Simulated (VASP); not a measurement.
Computed with r2SCAN meta-GGA, VASP's PBE PAW potentials (set 64) (plane waves; VASP).

The input files of a VASP run:

File KPOINTS_OPT:
```
k-points along high-symmetry lines
6
Line-mode
Reciprocal
  0.000000   0.000000   0.000000 ! GAMMA
  0.500000  -0.000000   0.000000 ! M

  0.500000  -0.000000   0.000000 ! M
  0.333333   0.333333   0.000000 ! K

  0.333333   0.333333   0.000000 ! K
  0.000000   0.000000   0.000000 ! GAMMA

  0.000000   0.000000   0.000000 ! GAMMA
  0.000000   0.000000   0.500000 ! A

  0.000000   0.000000   0.500000 ! A
  0.500000  -0.000000   0.500000 ! L

  0.500000  -0.000000   0.500000 ! L
  0.333333   0.333333   0.500000 ! H

  0.333333   0.333333   0.500000 ! H
  0.000000   0.000000   0.500000 ! A

  0.500000  -0.000000   0.500000 ! L
  0.500000  -0.000000   0.000000 ! M

  0.333333   0.333333   0.500000 ! H
  0.333333   0.333333   0.000000 ! K
```

### POSCAR
```
Mg3Sb2
7.242190
  0.3153730958  -0.5462422472   0.0000000000
  0.3153730958   0.5462422472   0.0000000000
  0.0000000000   0.0000000000   0.9999999330
Mg Sb
3 2
Cartesian
  0.6307461915   0.0000000000   0.9999999330
  0.3153730958   0.1820811132   0.6336861268
  0.3153730958  -0.1820811132   0.3663138061
  0.3153730958   0.1820811132   0.2284086529
  0.3153730958  -0.1820811132   0.7715912801
```

File KPOINTS:
```
Automatic
0
Gamma
  6 6 4
0 0 0
```

### INCAR
```
SYSTEM  =  Mg3Sb2
PREC  =  Accurate; ENCUT  =  520; LREAL  =  .FALSE.
LASPH  =  .TRUE.
EDIFF  =  1E-7; NELM  =  100; ALGO  =  Normal
LMAXMIX  =  4; LMIXTAU  =  .TRUE.
ISMEAR  =  -5
METAGGA  =  R2SCAN
ISIF  =  2
LWAVE  =  .FALSE.; LCHARG  =  .FALSE.; LORBIT  =  11
NEDOS  =  601
LEFG  =  .TRUE.
```

POTCAR, in this order: Mg Sb (PBE.64 set). Program: vasp_std.

What VASP printed:

OSZICAR:
```
       N       E                     dE             d eps       ncg     rms          rms(c)
DAV:   1     0.177244184909E+00    0.17724E+00   -0.55776E+03   576   0.106E+03
DAV:   2    -0.636554219419E+02   -0.63833E+02   -0.59359E+02   740   0.142E+02
DAV:   3    -0.679398601486E+02   -0.42844E+01   -0.41935E+01   744   0.395E+01
DAV:   4    -0.680145459534E+02   -0.74686E-01   -0.74484E-01   700   0.576E+00
DAV:   5    -0.680157324513E+02   -0.11865E-02   -0.11864E-02   680   0.884E-01    0.412E+00
DAV:   6    -0.668097408039E+02    0.12060E+01   -0.10241E+00   644   0.566E+00    0.298E+00
DAV:   7    -0.659517552473E+02    0.85799E+00   -0.42217E-01   620   0.481E+00    0.156E+00
DAV:   8    -0.662506430802E+02   -0.29889E+00   -0.70351E-01   612   0.575E+00    0.693E-01
DAV:   9    -0.662163951521E+02    0.34248E-01   -0.75644E-02   596   0.249E+00    0.413E-01
DAV:  10    -0.662124287596E+02    0.39664E-02   -0.29270E-02   652   0.112E+00    0.144E-01
DAV:  11    -0.662516008911E+02   -0.39172E-01   -0.54607E-02   596   0.233E+00    0.412E-02
DAV:  12    -0.662518555387E+02   -0.25465E-03   -0.15340E-03   676   0.277E-01    0.803E-02
DAV:  13    -0.662518845399E+02   -0.29001E-04   -0.22491E-05   732   0.417E-02    0.927E-02
DAV:  14    -0.662515817545E+02    0.30279E-03   -0.11930E-03   616   0.333E-01    0.412E-02
DAV:  15    -0.662518877547E+02   -0.30600E-03   -0.13233E-03   600   0.351E-01    0.196E-02
DAV:  16    -0.662520831374E+02   -0.19538E-03   -0.19732E-04   616   0.136E-01    0.123E-02
DAV:  17    -0.662520822352E+02    0.90218E-06   -0.50864E-06   676   0.235E-02    0.102E-02
DAV:  18    -0.662520710322E+02    0.11203E-04   -0.46273E-05   644   0.479E-02    0.985E-03
DAV:  19    -0.662520765992E+02   -0.55669E-05   -0.37118E-06   624   0.208E-02    0.805E-03
DAV:  20    -0.662520781181E+02   -0.15189E-05   -0.10670E-06   652   0.108E-02    0.613E-03
DAV:  21    -0.662520780180E+02    0.10006E-06   -0.18906E-07   480   0.422E-03    0.384E-03
DAV:  22    -0.662520779046E+02    0.11338E-06   -0.49311E-07   616   0.753E-03    0.269E-03
DAV:  23    -0.662520781195E+02   -0.21483E-06   -0.17349E-08   332   0.139E-03    0.178E-03
DAV:  24    -0.662520780627E+02    0.56774E-07   -0.61598E-09   348   0.104E-03
   1 F= -.66252078E+02 E0= -.66252078E+02  d E =0.000000E+00
       N       E                     dE             ncg
       N       E                     dE             ncg
       N       E                     dE             ncg
```

**OUTCAR**
```
------------------------ aborting loop because EDIFF is reached ----------------------------------------
  FORCE on cell =-STRESS in cart. coord.  units (eV):
  Direction    XX          YY          ZZ          XY          YZ          ZX
  --------------------------------------------------------------------------------------
  Total        0.0071746      0.0071746     -0.0198740      0.0000000     -0.0000000      0.0000000
  in kB        0.0878329      0.0878329     -0.2433027      0.0000000     -0.0000000      0.0000000
  external PRESSURE =      -0.0225456 kB  Pullay stress =       0.0000000 kB
  volume of cell :      130.87
      direct lattice vectors                 reciprocal lattice vectors
     2.283991880 -3.955990140  0.000000000     0.218914964 -0.126390608  0.000000000
     2.283991880  3.955990140  0.000000000     0.218914964  0.126390608  0.000000000
     0.000000000  0.000000000  7.242189515     0.000000000  0.000000000  0.138079789
 POSITION                                       TOTAL-FORCE (eV/Angst)
 -----------------------------------------------------------------------------------
      0.00000      0.00000      0.00000        -0.000000     -0.000000      0.000000
      2.28399      1.31867      4.58928        -0.000000     -0.000000     -0.007818
      2.28399     -1.31867      2.65291        -0.000000     -0.000000      0.007818
      2.28399      1.31867      1.65418        -0.000000      0.000000      0.000547
      2.28399     -1.31867      5.58801         0.000000     -0.000000     -0.000547
 -----------------------------------------------------------------------------------
    total drift:                               -0.000000     -0.000000      0.000000
  FREE ENERGIE OF THE ION-ELECTRON SYSTEM (eV)
  ---------------------------------------------------
  free  energy   TOTEN  =       -66.2520780627 eV

  energy  without entropy=      -66.2520780627  energy(sigma->0) =      -66.25207806

 total charge

# of ion       s       p       d       tot
------------------------------------------
    1        0.132   0.094   0.018   0.244
    2        0.168   0.133   0.023   0.324
    3        0.168   0.133   0.023   0.324
    4        1.093   1.463   0.012   2.567
    5        1.093   1.463   0.012   2.567
--------------------------------------------------
tot          2.655   3.286   0.087   6.027

 Electric field gradients after diagonalization (V/A^2)
 (convention: |V_zz| > |V_xx| > |V_yy|)
----------------------------------------------------------------------
 ion       V_xx      V_yy      V_zz     asymmetry (V_yy - V_xx)/ V_zz
----------------------------------------------------------------------
   1      -0.523    -0.523     1.047       0.000
   2      -0.772    -0.772     1.544       0.000
   3      -0.772    -0.772     1.544       0.000
   4     -18.977   -18.976    37.953       0.000
   5     -18.977   -18.976    37.953       0.000
```
(Selected blocks of OUTCAR.)

The compound is Mg3Sb2 in the a-la2o3 structure. It was relaxed first.
